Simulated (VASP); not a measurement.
All values below come from PBEsol GGA, VASP's PBE PAW potentials (set 64) (plane waves; VASP). For the first row: Settings: 400 eV cut-off, 9×9×9 Γ-centred mesh, tetrahedra with Blöchl corrections, potentials Ge_d Hf_pv.

| system | energy (eV/atom) |
|---|---|
| HfGe$_{2}$ (relaxed from the Al2Cu structure, space group I4/mcm) | -7.1047 |
| Ge (diamond) | -4.9367 |
| Hf (hcp) | -10.5027 |

The references are the elements' solids at the same level; no temperature or zero-point terms are added. The cell kept its symmetry but changed shape strongly on relaxing, to a = 5.455 Å and c = 7.654 Å, whereas Al2Cu itself has c shorter than a; so it is no longer a true Al2Cu type. It is also hypothetical: real HfGe2 crystallises in the ZrSi2 type (Cmcm).

Task: What is the formation energy per atom of HfGe2 in this relaxed I4/mcm structure?

Result: The references average (4×(-4.9367) + 2×(-10.5027))/6 = -6.7920 eV, so the formation energy is -7.1047 − (-6.7920) = -0.313 eV/atom.
